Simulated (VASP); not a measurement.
# KBr in VASP: how settings move the PBE single point

Aim: see what changed inputs do to the PBE single point of KBr in the rocksalt structure, under +1.0 % strain along x alone.

Program: VASP 6.6.1. PAW datasets, plane waves. Spin-unpolarised throughout; all numbers are computed.

## Step 1: The structure to begin with

The cell comes from an earlier relaxation with r2SCAN in another program, then strained, with the atoms relaxed again.

Space group I4/mmm (No. 139), tetragonal; conventional cell a = 4.670 Å, c = 6.671 Å, 36.37 Å³ an atom. Near K stand 6 Br at 3.30–3.34 Å; near Br stand 6 K at 3.30–3.34 Å.

Structure file:

```
CELL_PARAMETERS angstrom
0.00000 3.30225 3.30225
3.33527 0.00000 3.30225
3.33527 3.30225 0.00000
ATOMIC_POSITIONS crystal
K 0.00000 0.00000 0.00000
Br 0.50000 0.50000 0.50000
```

## Step 2: Baseline

The input, INCAR:

```
ENCUT = 520.000000
SIGMA = 0.020000
EDIFF = 1.00e-07
GGA = PE
PREC = Accurate
IBRION = -1
ISIF = 2
ISMEAR = -1
NBANDS = 15
NELM = 120
NSW = 0
LASPH = .TRUE.
LCHARG = .TRUE.
LELF = .TRUE.
LWAVE = .FALSE.
LREAL = .FALSE.
```

The input, KPOINTS:

```
KPOINTS created by Atomic Simulation Environment
0
Gamma
6 6 6
0 0 0
```

The input, POSCAR:

```
K  Br
 1.0000000000000000
     0.0000000000000000    3.3022478065000000    3.3022478065000000
     3.3352702846000000    0.0000000000000000    3.3022478065000000
     3.3352702846000000    3.3022478065000000    0.0000000000000000
 K   Br
   1   1
Cartesian
  0.0000000000000000  0.0000000000000000  0.0000000000000000
  3.3352702846000000  3.3022478065000000  3.3022478065000000
```

A file KPOINTS_OPT adds named points for the levels; it doesn't enter the self-consistent loop.

Potentials: the recommended PBE PAW datasets, 16 valence electrons.

On the command line:

```bash
$ mpirun -np 1 vasp_std
```

The closing lines of the self-consistent loop in OSZICAR:

```text
DAV:  13    -0.621824300973E+01   -0.11297E-06   -0.11618E-07  1215   0.185E-03    0.532E-04
DAV:  14    -0.621824313405E+01   -0.12432E-06   -0.42337E-08   787   0.122E-03    0.367E-04
DAV:  15    -0.621824312800E+01    0.60568E-08   -0.48003E-09   604   0.408E-04
   1 F= -.62182431E+01 E0= -.62182431E+01  d E =-.238837E-12
```

Run time: 16 s. Hardware: 1 MPI rank of Intel Xeon 6975P-C, shared host; peak memory 0.22 GiB.

Values of the reference: energy (σ→0) -6.2182 eV, pressure 0.56 GPa, gap on the mesh 4.40 eV.

## Step 3: Altered input 1

Changes to INCAR since step 2:

```diff
@@ -12,5 +12,7 @@
 LASPH = .TRUE.
-LCHARG = .TRUE.
-LELF = .TRUE.
+LCHARG = .FALSE.
 LWAVE = .FALSE.
 LREAL = .FALSE.
+LMAXMIX = 4
+AMIX = 0.2
+BMIX = 0.0001
```

The input, KPOINTS:

```
KPOINTS created by Atomic Simulation Environment
0
Gamma
2 2 2
0 0 0
```

POSCAR is that of step 2.

On the command line:

```bash
$ mpirun -np 1 vasp_std
```

Standard output, without the iteration lines:

```text
POSCAR found type information on POSCAR K Br
 POSCAR found :  2 types and       2 ions
 LDA part: xc-table for (Slater+PW92), standard interpolation
 POSCAR, INCAR and KPOINTS ok, starting setup
 FFT: planning ... GRIDC
 FFT: planning ... GRID_SOFT
 FFT: planning ... GRID
 WAVECAR not read
 entering main loop
```

OSZICAR:

```text
N       E                     dE             d eps       ncg     rms          rms(c)
DAV:   1     0.915316879460E+02    0.91532E+02   -0.65040E+03   120   0.913E+02
DAV:   2    -0.788724526285E+00   -0.92320E+02   -0.81606E+02   169   0.221E+02
DAV:   3    -0.610728059943E+01   -0.53186E+01   -0.52715E+01   148   0.475E+01
DAV:   4    -0.631791263436E+01   -0.21063E+00   -0.21061E+00   188   0.862E+00
DAV:   5    -0.631869192956E+01   -0.77930E-03   -0.77910E-03   148   0.609E-01    0.309E+00
DAV:   6    -0.616475898589E+01    0.15393E+00   -0.12215E-01   120   0.160E+00    0.267E+00
DAV:   7    -0.610147043646E+01    0.63289E-01   -0.32044E-01   134   0.261E+00    0.190E+00
DAV:   8    -0.611563904760E+01   -0.14169E-01   -0.27660E-02   120   0.134E+00    0.250E-01
DAV:   9    -0.611547351139E+01    0.16554E-03   -0.12363E-03   169   0.222E-01    0.141E-01
DAV:  10    -0.611590147164E+01   -0.42796E-03   -0.52428E-04   127   0.143E-01    0.596E-02
DAV:  11    -0.611592682916E+01   -0.25358E-04   -0.78251E-05   134   0.630E-02    0.131E-02
DAV:  12    -0.611592691978E+01   -0.90622E-07   -0.29247E-06   141   0.112E-02    0.104E-02
DAV:  13    -0.611592788566E+01   -0.96588E-06   -0.23641E-06   134   0.821E-03    0.129E-03
DAV:  14    -0.611592796930E+01   -0.83643E-07   -0.10153E-07   126   0.239E-03
   1 F= -.61159280E+01 E0= -.61159280E+01  d E =-.262953E-11
```

Parts of OUTCAR:

```text
k-points           NKPTS =      4   k-points in BZ     NKDIM =      4   number of bands    NBANDS=     15

   NELECT =      16.0000    total number of electrons

   dimension x,y,z NGX =    36 NGY =   36 NGZ =   36
   dimension x,y,z NGXF=    72 NGYF=   72 NGZF=   72

  energy-cutoff  :      520.00
  volume of cell :       72.74
      direct lattice vectors                 reciprocal lattice vectors
     0.000000000  3.302247807  3.302247807    -0.149912888  0.151412017  0.151412017
     3.335270285  0.000000000  3.302247807     0.149912888 -0.151412017  0.151412017
     3.335270285  3.302247807  0.000000000     0.149912888  0.151412017 -0.151412017

 k-points in reciprocal lattice and weights: KPOINTS created by Atomic Simulation Env
   0.00000000  0.00000000  0.00000000       0.125
   0.50000000  0.00000000  0.00000000       0.500
   0.50000000  0.50000000  0.00000000       0.250
   0.00000000  0.50000000  0.50000000       0.125

 E-fermi :  -1.1932

 k-point     1 :       0.0000    0.0000    0.0000
  band No.  band energies     occupation
      1     -29.6207      2.00000
      2     -13.9664      2.00000
      3     -13.0962      2.00000
      4     -13.0954      2.00000
      5     -13.0954      2.00000
      6      -1.7111      2.00000
      7      -1.7069      2.00000
      8      -1.7069      2.00000
      9       2.6566      0.00000
     10       5.7906      0.00000
     11       5.8499      0.00000
     12       5.8499      0.00000
     13       6.6146      0.00000
     14       6.6581      0.00000
     15       9.8494      0.00000

 k-point     2 :       0.5000    0.0000    0.0000
  band No.  band energies     occupation
      1     -29.6155      2.00000
      2     -14.1672      2.00000
      3     -13.1024      2.00000
      4     -13.0998      2.00000
      5     -12.8242      2.00000
      6      -2.8758      2.00000
      7      -2.0364      2.00000
      8      -2.0351      2.00000
      9       4.8225      0.00000
     10       6.4489      0.00000
     11       7.9435      0.00000
     12       7.9468      0.00000
     13       8.2403      0.00000
     14       8.3242      0.00000
     15       9.0630      0.00000

 k-point     3 :       0.5000    0.5000    0.0000
  band No.  band energies     occupation
      1     -29.6139      2.00000
      2     -13.8695      2.00000
      3     -13.1808      2.00000
      4     -13.1311      2.00000
      5     -13.1294      2.00000
      6      -2.5141      2.00000
      7      -2.0007      2.00000
      8      -1.9948      2.00000
      9       4.1181      0.00000
     10       5.3932      0.00000
     11       7.5665      0.00000
     12       7.7413      0.00000
     13       7.8450      0.00000
     14       8.8990      0.00000
     15       8.9578      0.00000

[... the tables of k-points 4 to 4 left out ...]

  Total        0.3930282      0.5339756      0.5339756      0.0000000      0.0000000      0.0000000
  in kB        8.6567314     11.7611998     11.7611998      0.0000000      0.0000000      0.0000000
  external PRESSURE =      10.7263770 kB  Pullay stress =       0.0000000 kB

 POSITION                                       TOTAL-FORCE (eV/Angst)
 -----------------------------------------------------------------------------------
      0.00000      0.00000      0.00000        -0.000000      0.000000     -0.000000
      3.33527      3.30225      3.30225         0.000000     -0.000000      0.000000
 -----------------------------------------------------------------------------------
    total drift:                                0.000000      0.000000      0.000000

  FREE ENERGIE OF THE ION-ELECTRON SYSTEM (eV)
  ---------------------------------------------------
  free  energy   TOTEN  =        -6.1159279693 eV

  energy  without entropy=       -6.1159279693  energy(sigma->0) =       -6.11592797
```

Run time: 4.2 s. Hardware: 1 MPI rank of Intel Xeon 6975P-C, shared host; peak memory 0.19 GiB.

Changed: LMAXMIX = 4, AMIX = 0.2, BMIX = 0.0001, mesh 2×2×2. The run ends normally. Against the reference the energy moves by +51.2 meV/atom; the pressure goes from 0.6 to 1.1 GPa, the gap on the mesh goes from 4.40 to 4.36 eV. These settings are too coarse to quote the result as the crystal's.

## Step 4: Altered input 2

Changes to INCAR since step 2:

```diff
@@ -12,5 +12,4 @@
 LASPH = .TRUE.
-LCHARG = .TRUE.
-LELF = .TRUE.
+LCHARG = .FALSE.
 LWAVE = .FALSE.
-LREAL = .FALSE.
+LREAL = Auto
```

KPOINTS is that of step 2.

POSCAR is that of step 2.

On the command line:

```bash
$ mpirun -np 1 vasp_std
```

Printed to the terminal (iteration lines stand in OSZICAR):

```text
POSCAR found type information on POSCAR K Br
 POSCAR found :  2 types and       2 ions
 -----------------------------------------------------------------------------
|                                                                             |
|                                                                             |
|     You have a (more or less) 'small supercell' and for smaller cells       |
|     it is recommended to use the reciprocal-space projection scheme!        |
|     The real-space optimization is not efficient for small cells and it     |
|     is also less accurate ...                                               |
|     Therefore, set LREAL=.FALSE. in the INCAR file.                         |
|                                                                             |
 -----------------------------------------------------------------------------

 LDA part: xc-table for (Slater+PW92), standard interpolation
 POSCAR, INCAR and KPOINTS ok, starting setup
 FFT: planning ... GRIDC
 FFT: planning ... GRID_SOFT
 FFT: planning ... GRID
 WAVECAR not read
 entering main loop
```

OSZICAR:

```text
N       E                     dE             d eps       ncg     rms          rms(c)
DAV:   1     0.980966073674E+02    0.98097E+02   -0.68219E+03   900   0.935E+02
DAV:   2     0.345482591183E-02   -0.98093E+02   -0.91276E+02  1159   0.228E+02
DAV:   3    -0.617451963944E+01   -0.61780E+01   -0.61476E+01  1237   0.497E+01
DAV:   4    -0.639208223751E+01   -0.21756E+00   -0.21751E+00  1324   0.839E+00
DAV:   5    -0.639373448777E+01   -0.16523E-02   -0.16522E-02  1272   0.824E-01    0.305E+00
DAV:   6    -0.621946994799E+01    0.17426E+00   -0.22082E-01  1103   0.224E+00    0.223E+00
DAV:   7    -0.620793562724E+01    0.11534E-01   -0.10927E-01  1215   0.176E+00    0.101E+00
DAV:   8    -0.621709035508E+01   -0.91547E-02   -0.12464E-02  1019   0.797E-01    0.112E-01
DAV:   9    -0.621792129785E+01   -0.83094E-03   -0.85767E-04  1201   0.179E-01    0.785E-02
DAV:  10    -0.621819922001E+01   -0.27792E-03   -0.27785E-04   942   0.965E-02    0.115E-02
DAV:  11    -0.621821603415E+01   -0.16814E-04   -0.26516E-05  1169   0.291E-02    0.565E-03
DAV:  12    -0.621821785149E+01   -0.18173E-05   -0.42876E-06   928   0.138E-02    0.153E-03
DAV:  13    -0.621821796455E+01   -0.11306E-06   -0.11576E-07  1215   0.185E-03    0.533E-04
DAV:  14    -0.621821808903E+01   -0.12448E-06   -0.42262E-08   787   0.122E-03    0.367E-04
DAV:  15    -0.621821808294E+01    0.60877E-08   -0.47849E-09   604   0.408E-04
   1 F= -.62182181E+01 E0= -.62182181E+01  d E =-.238485E-12
```

Parts of OUTCAR:

```text
k-points           NKPTS =     30   k-points in BZ     NKDIM =     30   number of bands    NBANDS=     15

   NELECT =      16.0000    total number of electrons

   dimension x,y,z NGX =    36 NGY =   36 NGZ =   36
   dimension x,y,z NGXF=    72 NGYF=   72 NGZF=   72

  energy-cutoff  :      520.00
  volume of cell :       72.74
      direct lattice vectors                 reciprocal lattice vectors
     0.000000000  3.302247807  3.302247807    -0.149912888  0.151412017  0.151412017
     3.335270285  0.000000000  3.302247807     0.149912888 -0.151412017  0.151412017
     3.335270285  3.302247807  0.000000000     0.149912888  0.151412017 -0.151412017

 k-points in reciprocal lattice and weights: KPOINTS created by Atomic Simulation Env
   0.00000000  0.00000000  0.00000000       0.005
   0.16666667 -0.00000000 -0.00000000       0.037
   0.33333333  0.00000000  0.00000000       0.037
   0.50000000  0.00000000  0.00000000       0.019
   0.16666667  0.16666667  0.00000000       0.019
   0.33333333  0.16666667  0.00000000       0.074
   0.50000000  0.16666667  0.00000000       0.074
  -0.33333333  0.16666667 -0.00000000       0.074
[... 22 more k-points ...]

 E-fermi :  -1.2883

 k-point     1 :       0.0000    0.0000    0.0000
  band No.  band energies     occupation
      1     -29.5942      2.00000
      2     -14.0659      2.00000
      3     -13.0710      2.00000
      4     -13.0706      2.00000
      5     -13.0706      2.00000
      6      -1.7904      2.00000
      7      -1.7864      2.00000
      8      -1.7864      2.00000
      9       2.6139      0.00000
     10       5.7735      0.00000
     11       5.8336      0.00000
     12       5.8336      0.00000
     13       6.6075      0.00000
     14       6.6512      0.00000
     15       9.7839      0.00000

 k-point     2 :       0.1667   -0.0000   -0.0000
  band No.  band energies     occupation
      1     -29.5929      2.00000
      2     -14.1166      2.00000
      3     -13.0725      2.00000
      4     -13.0717      2.00000
      5     -13.0032      2.00000
      6      -2.1457      2.00000
      7      -1.8748      2.00000
      8      -1.8724      2.00000
      9       3.2625      0.00000
     10       5.6709      0.00000
     11       6.1167      0.00000
     12       6.1522      0.00000
     13       6.9564      0.00000
     14       7.0042      0.00000
     15      10.6542      0.00000

 k-point     3 :       0.3333    0.0000    0.0000
  band No.  band energies     occupation
      1     -29.5902      2.00000
      2     -14.2031      2.00000
      3     -13.0757      2.00000
      4     -13.0738      2.00000
      5     -12.8822      2.00000
      6      -2.7075      2.00000
      7      -2.0357      2.00000
      8      -2.0341      2.00000
      9       4.3743      0.00000
     10       5.9025      0.00000
     11       6.9764      0.00000
     12       7.0061      0.00000
     13       7.8358      0.00000
     14       7.8937      0.00000
     15       9.6391      0.00000

[... the tables of k-points 4 to 30 left out ...]

  Total        0.1635429      0.2994537      0.2994537      0.0000000      0.0000000     -0.0000000
  in kB        3.6021521      6.5956844      6.5956844      0.0000000      0.0000000     -0.0000000
  external PRESSURE =       5.5978403 kB  Pullay stress =       0.0000000 kB

 POSITION                                       TOTAL-FORCE (eV/Angst)
 -----------------------------------------------------------------------------------
      0.00000      0.00000      0.00000         0.000000      0.000000     -0.000000
      3.33527      3.30225      3.30225         0.000000     -0.000000      0.000000
 -----------------------------------------------------------------------------------
    total drift:                                0.000000      0.000000      0.000000

  FREE ENERGIE OF THE ION-ELECTRON SYSTEM (eV)
  ---------------------------------------------------
  free  energy   TOTEN  =        -6.2182180829 eV

  energy  without entropy=       -6.2182180829  energy(sigma->0) =       -6.21821808
```

Run time: 20 s. Hardware: 1 MPI rank of Intel Xeon 6975P-C, shared host; peak memory 0.2 GiB.

Changed: LREAL = Auto. The run ends normally. Against the reference the energy moves by less than 0.1 meV/atom.

## Step 5: Altered input 3

The input, INCAR:

```
SIGMA = 0.020000
EDIFF = 1.00e-07
GGA = PE
PREC = Accurate
IBRION = -1
ISIF = 2
ISMEAR = -1
NBANDS = 15
NSW = 0
LASPH = .TRUE.
LCHARG = .FALSE.
LWAVE = .FALSE.
LREAL = .FALSE.
NELMDL = -8
ENCUT = 800
IVDW = 12
NELM = 98
```

KPOINTS is that of step 2.

POSCAR is that of step 2.

On the command line:

```bash
$ mpirun -np 1 vasp_std
```

Printed to the terminal (iteration lines stand in OSZICAR):

```text
POSCAR found type information on POSCAR K Br
 POSCAR found :  2 types and       2 ions
 LDA part: xc-table for (Slater+PW92), standard interpolation
 POSCAR, INCAR and KPOINTS ok, starting setup
 FFT: planning ... GRIDC
 FFT: planning ... GRID_SOFT
 FFT: planning ... GRID
 WAVECAR not read
 entering main loop
```

OSZICAR:

```text
N       E                     dE             d eps       ncg     rms          rms(c)
DAV:   1     0.127080899557E+03    0.12708E+03   -0.86200E+03   900   0.131E+03
DAV:   2     0.224420043667E+01   -0.12484E+03   -0.11346E+03  1131   0.264E+02
DAV:   3    -0.607529328386E+01   -0.83195E+01   -0.82714E+01  1243   0.600E+01
DAV:   4    -0.639159820421E+01   -0.31630E+00   -0.31621E+00  1398   0.998E+00
DAV:   5    -0.639392725212E+01   -0.23290E-02   -0.23290E-02  1250   0.995E-01
DAV:   6    -0.639398815381E+01   -0.60902E-04   -0.60902E-04  1305   0.979E-02
DAV:   7    -0.639398848970E+01   -0.33589E-06   -0.33583E-06  1267   0.109E-02
DAV:   8    -0.639398849688E+01   -0.71764E-08   -0.72298E-08  1089   0.109E-03    0.303E+00
DAV:   9    -0.621955368137E+01    0.17443E+00   -0.21896E-01  1089   0.223E+00    0.221E+00
DAV:  10    -0.620803591217E+01    0.11518E-01   -0.10744E-01  1201   0.178E+00    0.102E+00
DAV:  11    -0.621717447093E+01   -0.91386E-02   -0.11643E-02  1018   0.828E-01    0.119E-01
DAV:  12    -0.621795718684E+01   -0.78272E-03   -0.83928E-04  1194   0.179E-01    0.761E-02
DAV:  13    -0.621823908467E+01   -0.28190E-03   -0.28829E-04   956   0.103E-01    0.122E-02
DAV:  14    -0.621825506133E+01   -0.15977E-04   -0.27413E-05  1141   0.304E-02    0.589E-03
DAV:  15    -0.621825723671E+01   -0.21754E-05   -0.43198E-06   963   0.145E-02    0.183E-03
DAV:  16    -0.621825731483E+01   -0.78129E-07   -0.16150E-07  1257   0.212E-03
   1 F= -.66265735E+01 E0= -.66265735E+01  d E =-.242245E-12
```

Parts of OUTCAR:

```text
k-points           NKPTS =     30   k-points in BZ     NKDIM =     30   number of bands    NBANDS=     15

   NELECT =      16.0000    total number of electrons

   dimension x,y,z NGX =    48 NGY =   48 NGZ =   48
   dimension x,y,z NGXF=    96 NGYF=   96 NGZF=   96

  energy-cutoff  :      800.00
  volume of cell :       72.74
      direct lattice vectors                 reciprocal lattice vectors
     0.000000000  3.302247807  3.302247807    -0.149912888  0.151412017  0.151412017
     3.335270285  0.000000000  3.302247807     0.149912888 -0.151412017  0.151412017
     3.335270285  3.302247807  0.000000000     0.149912888  0.151412017 -0.151412017

 k-points in reciprocal lattice and weights: KPOINTS created by Atomic Simulation Env
   0.00000000  0.00000000  0.00000000       0.005
   0.16666667 -0.00000000 -0.00000000       0.037
   0.33333333  0.00000000  0.00000000       0.037
   0.50000000  0.00000000  0.00000000       0.019
   0.16666667  0.16666667  0.00000000       0.019
   0.33333333  0.16666667  0.00000000       0.074
   0.50000000  0.16666667  0.00000000       0.074
  -0.33333333  0.16666667 -0.00000000       0.074
[... 22 more k-points ...]

 E-fermi :  -1.2886

 k-point     1 :       0.0000    0.0000    0.0000
  band No.  band energies     occupation
      1     -29.5941      2.00000
      2     -14.0661      2.00000
      3     -13.0713      2.00000
      4     -13.0709      2.00000
      5     -13.0709      2.00000
      6      -1.7904      2.00000
      7      -1.7863      2.00000
      8      -1.7863      2.00000
      9       2.6138      0.00000
     10       5.7735      0.00000
     11       5.8336      0.00000
     12       5.8336      0.00000
     13       6.6078      0.00000
     14       6.6514      0.00000
     15       9.7834      0.00000

 k-point     2 :       0.1667   -0.0000   -0.0000
  band No.  band energies     occupation
      1     -29.5928      2.00000
      2     -14.1168      2.00000
      3     -13.0728      2.00000
      4     -13.0720      2.00000
      5     -13.0035      2.00000
      6      -2.1457      2.00000
      7      -1.8747      2.00000
      8      -1.8723      2.00000
      9       3.2624      0.00000
     10       5.6708      0.00000
     11       6.1167      0.00000
     12       6.1522      0.00000
     13       6.9566      0.00000
     14       7.0044      0.00000
     15      10.6538      0.00000

 k-point     3 :       0.3333    0.0000    0.0000
  band No.  band energies     occupation
      1     -29.5902      2.00000
      2     -14.2032      2.00000
      3     -13.0760      2.00000
      4     -13.0741      2.00000
      5     -12.8826      2.00000
      6      -2.7074      2.00000
      7      -2.0357      2.00000
      8      -2.0340      2.00000
      9       4.3740      0.00000
     10       5.9025      0.00000
     11       6.9764      0.00000
     12       7.0061      0.00000
     13       7.8359      0.00000
     14       7.8938      0.00000
     15       9.6394      0.00000

[... the tables of k-points 4 to 30 left out ...]

  Total      -0.25787    -0.11832    -0.11832     0.00000     0.00000     0.00000
  in kB      -5.67988    -2.60610    -2.60610     0.00000     0.00000     0.00000
  external pressure =       -3.63 kB  Pullay stress =        0.00 kB

 POSITION                                       TOTAL-FORCE (eV/Angst)
 -----------------------------------------------------------------------------------
      0.00000      0.00000      0.00000         0.000000      0.000000     -0.000000
      3.33527      3.30225      3.30225         0.000000     -0.000000      0.000000
 -----------------------------------------------------------------------------------
    total drift:                               -0.000000     -0.000000     -0.000000

  FREE ENERGIE OF THE ION-ELECTRON SYSTEM (eV)
  ---------------------------------------------------
  free  energy   TOTEN  =        -6.6265735176 eV

  energy  without entropy=       -6.6265735176  energy(sigma->0) =       -6.62657352
```

Run time: 38 s. Hardware: 1 MPI rank of Intel Xeon 6975P-C, shared host; peak memory 0.34 GiB.

Changed: NELMDL = -8, ENCUT = 800, IVDW = 12, NELM = 98. VASP runs to the end. Its total energy is on another scale than the reference's; the pressure goes from 0.6 to -0.4 GPa. The dispersion term adds attraction between the atoms and leaves the bands as they are.

[end of part 1 of 2]
